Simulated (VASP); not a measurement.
A 71-atom supercell of GaN (wurtzite) holds Ga vacancy in charge state -1. It is relaxed twice: without spin polarisation (0 μB, closed shell, with smeared occupations), and spin-polarised with the total moment held at 2 μB. An open-shell state of zero total moment, which could lie lower than the closed-shell one, was not tried. Method: PBE GGA, VASP's PBE PAW potentials (set 64) (plane waves; VASP). Numerical set-up: PREC = Normal, LREAL = Auto, ISYM = 0, NELECT = 286.0, EDIFF = 1E-5, 400 eV cut-off, 1×1×1 Γ-centred mesh, Gaussian smearing of 0.050 eV, potentials Ga N.

The cell is charged, with a uniform compensating background. The supercell is sampled at Γ alone, which is coarse: total energies, pressure and levels can be off, energies of defects by several tenths of an eV.

Which spin state lies lower, and by how much?

The state with 2 μB lies lower, by 0.46 eV.

The cell is a supercell with a defect, built from GaN (wurtzite).
